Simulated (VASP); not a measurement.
# Ag(110): what the settings do to the work function, part 3 of 5

Wanted: the error that each setting leaves in the work function or ionisation potential of Ag(110).

VASP 6.6.1, plane waves and PAW; the level of theory is named at each step.

So far, highest filled level below the vacuum (eV): step 2 (the base run) 4.22; step 3 (another mesh, mesh points along a 3, k-mesh 3×3×1) 4.17.

### Step 7. Another vacuum, vacuum width 5

Level of this step: PBEsol; plane waves and PAW (Ag) (VASP).

Too little vacuum lets the faces of neighbouring images overlap, and too much only costs plane waves.

The input, INCAR:

```
SYSTEM = Ag
PREC = Normal
ENCUT = 350
EDIFF = 1E-06
NELM = 120
ISMEAR = 1
SIGMA = 0.1
LREAL = .FALSE.
ALGO = Normal
GGA = PS
NBANDS = 47
LORBIT = 11
LWAVE = .FALSE.
LCHARG = .FALSE.
KPAR = 4
IDIPOL = 3
LDIPOL = .TRUE.
DIPOL = 0.5 0.5 0.5
LVHAR = .TRUE.
LVACPOTAV = .TRUE.
```

The input, POSCAR:

```
Ag
1.0
    4.0900000000      0.0000000000      0.0000000000
    0.0000000000      2.8920667351      0.0000000000
    0.0000000000      0.0000000000     13.6762002052
Ag
7
Direct
    0.0000000000      0.0000000000      0.1827993129
    0.5000000000      0.5000000000      0.2885328752
    0.0000000000      0.0000000000      0.3942664376
    0.5000000000      0.5000000000      0.5000000000
    0.0000000000      0.0000000000      0.6057335624
    0.5000000000      0.5000000000      0.7114671248
    0.0000000000      0.0000000000      0.8172006871
```

The input, KPOINTS:

```
Automatic mesh
0
Gamma
6 9 1
0 0 0
```

Potentials, in the order of the species: Ag (PBE family, release 64).

The run is started by

```sh
$ mpirun -np 4 vasp_std
```

Output:

```text
[... set-up lines as in an earlier step ...]
 entering main loop
       N       E                     dE             d eps       ncg     rms          rms(c)
DAV:   1     0.407319199001E+03    0.40732E+03   -0.31170E+04  1896   0.114E+03
DAV:   2    -0.129093589812E+02   -0.42023E+03   -0.39789E+03  1999   0.290E+02
DAV:   3    -0.233591820544E+02   -0.10450E+02   -0.10344E+02  2120   0.494E+01
DAV:   4    -0.234411353906E+02   -0.81953E-01   -0.81940E-01  2111   0.433E+00
DAV:   5    -0.234424284189E+02   -0.12930E-02   -0.12929E-02  2105   0.537E-01    0.129E+01
DAV:   6    -0.214001842022E+02    0.20422E+01   -0.73569E+00  1957   0.169E+01    0.792E+00
DAV:   7    -0.213273594894E+02    0.72825E-01   -0.16632E-01  1999   0.246E+00    0.426E+00
DAV:   8    -0.213092363391E+02    0.18123E-01   -0.39981E-02  1985   0.302E+00    0.609E-01
DAV:   9    -0.213070009033E+02    0.22354E-02   -0.92863E-03  2071   0.154E+00    0.147E-01
DAV:  10    -0.213077148622E+02   -0.71396E-03   -0.16520E-03  1943   0.349E-01    0.494E-02
DAV:  11    -0.213080024592E+02   -0.28760E-03   -0.22067E-04  2028   0.157E-01    0.369E-02
DAV:  12    -0.213084115805E+02   -0.40912E-03   -0.32735E-04  1943   0.711E-02    0.169E-02
DAV:  13    -0.213084462942E+02   -0.34714E-04   -0.39143E-05  1992   0.755E-02    0.854E-03
DAV:  14    -0.213084761538E+02   -0.29860E-04   -0.37745E-05  1922   0.318E-02    0.301E-03
DAV:  15    -0.213084784167E+02   -0.22629E-05   -0.25643E-06  1507   0.108E-02    0.194E-03
DAV:  16    -0.213084789588E+02   -0.54212E-06   -0.50768E-07  1265   0.282E-03
 -----------------------------------------------------------------------------
|                                                                             |
|           W    W    AA    RRRRR   N    N  II  N    N   GGGG   !!!           |
|           W    W   A  A   R    R  NN   N  II  NN   N  G    G  !!!           |
|           W    W  A    A  R    R  N N  N  II  N N  N  G       !!!           |
|           W WW W  AAAAAA  RRRRR   N  N N  II  N  N N  G  GGG   !            |
|           WW  WW  A    A  R   R   N   NN  II  N   NN  G    G                |
|           W    W  A    A  R    R  N    N  II  N    N   GGGG   !!!           |
|                                                                             |
|     The minimum charge density times volume of the cell along the axis      |
|     of the dipole correction is larger 1E-1, which could mean that your     |
|     workfunction is not accurate as there is no field free region in        |
|     your cell. Please consider either increasing the size of your cell      |
|     along the dipole correction (vacuum dimension) or perhaps               |
|     increasing the precision of your calculation.                           |
|                                                                             |
 -----------------------------------------------------------------------------

 [... a notice as in an earlier step ...]

   1 F= -.21308479E+02 E0= -.21308053E+02  d E =-.127852E-02
 -----------------------------------------------------------------------------
|                                                                             |
|           W    W    AA    RRRRR   N    N  II  N    N   GGGG   !!!           |
|           W    W   A  A   R    R  NN   N  II  NN   N  G    G  !!!           |
|           W    W  A    A  R    R  N N  N  II  N N  N  G       !!!           |
|           W WW W  AAAAAA  RRRRR   N  N N  II  N  N N  G  GGG   !            |
|           WW  WW  A    A  R   R   N   NN  II  N   NN  G    G                |
|           W    W  A    A  R    R  N    N  II  N    N   GGGG   !!!           |
|                                                                             |
|     The minimum charge density times volume of the cell along the axis      |
|     of the dipole correction is larger 1E-1, which could mean that your     |
|     workfunction is not accurate as there is no field free region in        |
|     your cell. Please consider either increasing the size of your cell      |
|     along the dipole correction (vacuum dimension) or perhaps               |
|     increasing the precision of your calculation.                           |
|                                                                             |
 -----------------------------------------------------------------------------

 [... a notice as in an earlier step ...]
```

Run time: 25 s. Hardware: 4 MPI ranks of AMD EPYC 7571, shared host; peak memory 0.63 GiB.

OUTCAR, selected parts (step 7):

```text
   ENCUT  =  350.0 eV  25.72 Ry    5.07 a.u.   6.24  4.41 20.86*2*pi/ulx,y,z

   NELECT =      77.0000    total number of electrons

 dipolmoment           0.000000      0.000000      0.000000 electrons x Angstroem

 E-fermi :   4.9662

 k-point     1 :       0.0000    0.0000    0.0000
  band No.  band energies     occupation
    ...
     35       2.0643      2.00000
     36       2.1572      2.00000
     37       2.1697      2.00000
     38       2.2742      2.00000
     39       3.8278      2.00000
     40       5.0911     -0.07075
     41       7.2043      0.00000
     42       8.2233      0.00000
     43       8.8653      0.00000
     44       9.3001      0.00000
    ...

  Total       -4.2607170     -5.2328824     -3.1421356      0.0000000      0.0000000      0.0000000
  in kB      -42.1984216    -51.8268118    -31.1199175      0.0000000      0.0000000      0.0000000
  external PRESSURE =     -41.7150503 kB  Pullay stress =       0.0000000 kB

 POSITION                                       TOTAL-FORCE (eV/Angst)
 -----------------------------------------------------------------------------------
      0.00000      0.00000      2.50000         0.000000      0.000000      0.486824
      2.04500      1.44603      3.94603         0.000000      0.000000     -0.195193
      0.00000      0.00000      5.39207         0.000000      0.000000     -0.028254
      2.04500      1.44603      6.83810         0.000000      0.000000      0.000000
      0.00000      0.00000      8.28413         0.000000      0.000000      0.028254
      2.04500      1.44603      9.73017        -0.000000      0.000000      0.195193
      0.00000      0.00000     11.17620         0.000000     -0.000000     -0.486824
 -----------------------------------------------------------------------------------
    total drift:                               -0.000000      0.000000      0.000000

  FREE ENERGIE OF THE ION-ELECTRON SYSTEM (eV)
  ---------------------------------------------------
  free  energy   TOTEN  =       -21.3084789588 eV

  energy  without entropy=      -21.3072004401  energy(sigma->0) =      -21.30805279

[... 3 parts as in an earlier step ...]

[... 13 further parts left out ...]
```

Numbers from this step:

- electronic cycles: 16
- free energy (TOTEN): -21.31 eV
- energy at zero smearing: -21.31 eV
- Fermi energy: 4.966 eV

Force by atom:

| atom | x (eV/Å) | y (eV/Å) | z (eV/Å) | size |
| --- | --- | --- | --- | --- |
| Ag1 | 0.000 | 0.000 | 0.487 | 0.487 |
| Ag2 | 0.000 | 0.000 | -0.195 | 0.195 |
| Ag3 | 0.000 | 0.000 | -0.028 | 0.028 |
| Ag4 | 0.000 | 0.000 | 0.000 | 0.000 |
| Ag5 | 0.000 | 0.000 | 0.028 | 0.028 |
| Ag6 | 0.000 | 0.000 | 0.195 | 0.195 |
| Ag7 | 0.000 | 0.000 | -0.487 | 0.487 |

The program found no flat vacuum in this gap and printed no vacuum level, so no level below the vacuum can be given.

### Step 8. Another vacuum, vacuum width 8

INCAR is that of step 7.

The input, POSCAR:

```
Ag
1.0
    4.0900000000      0.0000000000      0.0000000000
    0.0000000000      2.8920667351      0.0000000000
    0.0000000000      0.0000000000     16.6762002052
Ag
7
Direct
    0.0000000000      0.0000000000      0.2398627955
    0.5000000000      0.5000000000      0.3265751970
    0.0000000000      0.0000000000      0.4132875985
    0.5000000000      0.5000000000      0.5000000000
    0.0000000000      0.0000000000      0.5867124015
    0.5000000000      0.5000000000      0.6734248030
    0.0000000000      0.0000000000      0.7601372045
```

KPOINTS is that of step 7.

The run is started by

```sh
$ mpirun -np 4 vasp_std
```

Output:

```text
[... set-up lines as in an earlier step ...]
 entering main loop
       N       E                     dE             d eps       ncg     rms          rms(c)
DAV:   1     0.405669580846E+03    0.40567E+03   -0.30791E+04  1896   0.111E+03
DAV:   2    -0.118471116940E+02   -0.41752E+03   -0.39777E+03  2029   0.282E+02
DAV:   3    -0.233770697442E+02   -0.11530E+02   -0.11370E+02  2104   0.486E+01
DAV:   4    -0.235048103642E+02   -0.12774E+00   -0.12769E+00  2134   0.515E+00
[...]
DAV:  16    -0.213676548243E+02   -0.53217E-05   -0.10499E-06  1323   0.554E-03    0.119E-03
DAV:  17    -0.213676561647E+02   -0.13404E-05   -0.23564E-07  1295   0.240E-03    0.733E-04
DAV:  18    -0.213676565359E+02   -0.37122E-06   -0.12752E-07  1242   0.195E-03
 [... a notice as in an earlier step ...]

   1 F= -.21367657E+02 E0= -.21366900E+02  d E =-.227044E-02
```

The job ended after 34 s (4 MPI ranks; peak memory 0.72 GiB; 2.2 min of CPU time).

Parts of OUTCAR (step 8):

```text
  Total       -4.3878855     -5.2021193     -3.6631996     -0.0000000      0.0000000      0.0000000
  in kB      -35.6399554    -42.2534499    -29.7538008     -0.0000000      0.0000000      0.0000000
  external PRESSURE =     -35.8824020 kB  Pullay stress =       0.0000000 kB

 POSITION                                       TOTAL-FORCE (eV/Angst)
 -----------------------------------------------------------------------------------
      0.00000      0.00000      4.00000         0.000000      0.000000      0.483142
      2.04500      1.44603      5.44603        -0.000000     -0.000000     -0.197679
      0.00000      0.00000      6.89207         0.000000     -0.000000     -0.015549
      2.04500      1.44603      8.33810         0.000000     -0.000000     -0.000000
      0.00000      0.00000      9.78413         0.000000     -0.000000      0.015549
      2.04500      1.44603     11.23017        -0.000000     -0.000000      0.197679
      0.00000      0.00000     12.67620        -0.000000     -0.000000     -0.483142
 -----------------------------------------------------------------------------------
    total drift:                               -0.000000      0.000000     -0.000000

  FREE ENERGIE OF THE ION-ELECTRON SYSTEM (eV)
  ---------------------------------------------------
  free  energy   TOTEN  =       -21.3676565359 eV

  energy  without entropy=      -21.3653860922  energy(sigma->0) =      -21.36689972

[... 1 part as in an earlier step ...]

[... 2 further parts left out ...]
[key lines of the parts left out:]
E-fermi :   3.3376
```

Against the base run its depth below the vacuum changes by -0.06 eV and the energy by +1.0 meV an atom.

### Step 9. Another vacuum, vacuum width 24

INCAR is that of step 8.

The input, POSCAR:

```
Ag
1.0
    4.0900000000      0.0000000000      0.0000000000
    0.0000000000      2.8920667351      0.0000000000
    0.0000000000      0.0000000000     32.6762002052
Ag
7
Direct
    0.0000000000      0.0000000000      0.3672397624
    0.5000000000      0.5000000000      0.4114931749
    0.0000000000      0.0000000000      0.4557465875
    0.5000000000      0.5000000000      0.5000000000
    0.0000000000      0.0000000000      0.5442534125
    0.5000000000      0.5000000000      0.5885068251
    0.0000000000      0.0000000000      0.6327602376
```

KPOINTS is that of step 8.

The run is started by

```sh
$ mpirun -np 4 vasp_std
```

Output:

```text
[... set-up lines as in an earlier step ...]
 entering main loop
       N       E                     dE             d eps       ncg     rms          rms(c)
DAV:   1     0.409171539092E+03    0.40917E+03   -0.27799E+04  1944   0.997E+02
DAV:   2    -0.693022612967E+01   -0.41610E+03   -0.39389E+03  2249   0.250E+02
DAV:   3    -0.232816736985E+02   -0.16351E+02   -0.16084E+02  2112   0.502E+01
DAV:   4    -0.235103192064E+02   -0.22865E+00   -0.22855E+00  2218   0.625E+00
[...]
DAV:  22    -0.213758848414E+02   -0.18622E-05   -0.38275E-08  1235   0.964E-04    0.141E-04
DAV:  23    -0.213758859115E+02   -0.10701E-05   -0.24954E-08  1200   0.753E-04    0.429E-05
DAV:  24    -0.213758861186E+02   -0.20709E-06   -0.31017E-09  1192   0.253E-04
 [... a notice as in an earlier step ...]

   1 F= -.21375886E+02 E0= -.21375139E+02  d E =-.224154E-02
```

Run time: 82 s. Hardware: 4 MPI ranks; peak memory 1.1 GiB.

From OUTCAR (step 9):

```text
  Total       -4.4038007     -5.2072812     -3.7139612      0.0000000      0.0000000      0.0000000
  in kB      -18.2547158    -21.5853176    -15.3951801      0.0000000      0.0000000      0.0000000
  external PRESSURE =     -18.4117378 kB  Pullay stress =       0.0000000 kB

 POSITION                                       TOTAL-FORCE (eV/Angst)
 -----------------------------------------------------------------------------------
      0.00000      0.00000     12.00000        -0.000000      0.000000      0.478765
      2.04500      1.44603     13.44603         0.000000      0.000000     -0.198823
      0.00000      0.00000     14.89207        -0.000000      0.000000     -0.012705
      2.04500      1.44603     16.33810        -0.000000      0.000000     -0.000000
      0.00000      0.00000     17.78413        -0.000000      0.000000      0.012705
      2.04500      1.44603     19.23017        -0.000000      0.000000      0.198823
      0.00000      0.00000     20.67620        -0.000000      0.000000     -0.478765
 -----------------------------------------------------------------------------------
    total drift:                               -0.000000      0.000000      0.000000

  FREE ENERGIE OF THE ION-ELECTRON SYSTEM (eV)
  ---------------------------------------------------
  free  energy   TOTEN  =       -21.3758861186 eV

  energy  without entropy=      -21.3736445790  energy(sigma->0) =      -21.37513894

[... 1 part as in an earlier step ...]

[... 2 further parts left out ...]
[key lines of the parts left out:]
E-fermi :  -0.3687
```

Against the base run its depth below the vacuum changes by +0.00 eV and the energy by -0.1 meV an atom.

### Step 10. The series together

Times are for 4 MPI ranks of AMD EPYC 7571, shared host. The series side by side:

| no. | vacuum width | electronic cycles | free energy (TOTEN) (eV) | pressure (GPa) | time | memory (GiB) |
| --- | --- | --- | --- | --- | --- | --- |
| 1 | 5 | 16 | -21.31 | -4.172 | 25 s | 0.63 |
| 2 | 8 | 18 | -21.37 | -3.588 | 34 s | 0.72 |
| 3 | 24 | 24 | -21.38 | -1.841 | 82 s | 1.1 |

### Step 11. A lower cutoff, ENCUT 210

A lower cutoff is cheaper, and the test is whether a potential difference survives it better than the total energy.

Edit INCAR of step 9 so:

```diff
@@ -2,3 +2,3 @@
 PREC = Normal
-ENCUT = 350
+ENCUT = 210
 EDIFF = 1E-06
```

The input, POSCAR:

```
Ag
1.0
    4.0900000000      0.0000000000      0.0000000000
    0.0000000000      2.8920667351      0.0000000000
    0.0000000000      0.0000000000     26.6762002052
Ag
7
Direct
    0.0000000000      0.0000000000      0.3373793843
    0.5000000000      0.5000000000      0.3915862562
    0.0000000000      0.0000000000      0.4457931281
    0.5000000000      0.5000000000      0.5000000000
    0.0000000000      0.0000000000      0.5542068719
    0.5000000000      0.5000000000      0.6084137438
    0.0000000000      0.0000000000      0.6626206157
```

KPOINTS is that of step 9.

The run is started by

```sh
$ mpirun -np 4 vasp_std
```

Output:

```text
[... set-up lines as in an earlier step ...]
 entering main loop
       N       E                     dE             d eps       ncg     rms          rms(c)
DAV:   1     0.244416022476E+03    0.24442E+03   -0.23272E+04  2396   0.689E+02
DAV:   2    -0.160939782208E+02   -0.26051E+03   -0.24857E+03  2134   0.196E+02
DAV:   3    -0.234746173564E+02   -0.73806E+01   -0.72855E+01  2112   0.316E+01
DAV:   4    -0.235710267553E+02   -0.96409E-01   -0.96377E-01  2209   0.378E+00
[...]
DAV:  18    -0.208520792510E+02   -0.34347E-05   -0.15687E-07  1251   0.208E-03    0.398E-04
DAV:  19    -0.208520807849E+02   -0.15339E-05   -0.89414E-08  1214   0.182E-03    0.203E-04
DAV:  20    -0.208520814334E+02   -0.64857E-06   -0.37727E-08  1235   0.962E-04
 [... a notice as in an earlier step ...]

   1 F= -.20852081E+02 E0= -.20851482E+02  d E =-.179728E-02
 [... a notice as in an earlier step ...]
```

Elapsed: 27 s, on 4 MPI ranks; peak memory 0.58 GiB.

OUTCAR, selected parts (step 11):

```text
  Total      -30.1659354    -31.1625450    -29.2959757      0.0000000      0.0000000      0.0000000
  in kB     -153.1693231   -158.2296670   -148.7520510      0.0000000      0.0000000      0.0000000
  external PRESSURE =    -153.3836804 kB  Pullay stress =       0.0000000 kB

 POSITION                                       TOTAL-FORCE (eV/Angst)
 -----------------------------------------------------------------------------------
      0.00000      0.00000      9.00000         0.000000      0.000000      0.546503
      2.04500      1.44603     10.44603        -0.000000      0.000000     -0.034744
      0.00000      0.00000     11.89207        -0.000000     -0.000000      0.035910
      2.04500      1.44603     13.33810        -0.000000      0.000000      0.000000
      0.00000      0.00000     14.78413        -0.000000      0.000000     -0.035910
      2.04500      1.44603     16.23017        -0.000000     -0.000000      0.034744
      0.00000      0.00000     17.67620         0.000000      0.000000     -0.546503
 -----------------------------------------------------------------------------------
    total drift:                                0.000000     -0.000000      0.000000

  FREE ENERGIE OF THE ION-ELECTRON SYSTEM (eV)
  ---------------------------------------------------
  free  energy   TOTEN  =       -20.8520814334 eV

  energy  without entropy=      -20.8502841541  energy(sigma->0) =      -20.85148234

[... 1 part as in an earlier step ...]

[... 2 further parts left out ...]
[key lines of the parts left out:]
E-fermi :   0.4888
```

Numbers from this step:

```
electronic cycles                     : 20
free energy (TOTEN)                   : -20.85 eV
energy at zero smearing               : -20.85 eV
Fermi energy                          : 0.4888 eV
highest filled level below the vacuum : 4.249 eV
```

Against the base run its depth below the vacuum changes by +0.03 eV and the energy by +74.7 meV an atom. The program printed no vacuum level, so the number is read from the planar average a third of the way across the gap.

(Part 3 of 5 ends here.)

[Lines on the potential files, build, host, timing and source positions are cut from VASP's logs without a mark.]

[Logs are printed without paths, hosts, clocks, repeated set-up lines and the standing remarks that a program may print on its own settings, such as how far it seeks lower states.]

[Hosts, paths, dates, database ids (printed as entryN), source tags and the programs' standing remarks are cut or masked in the printed files.]

[Runs that stopped without an error message from VASP are left out.]

[In band tables of VASP the shares of atoms and orbitals are scaled to a sum of 1 inside the atoms' spheres.]
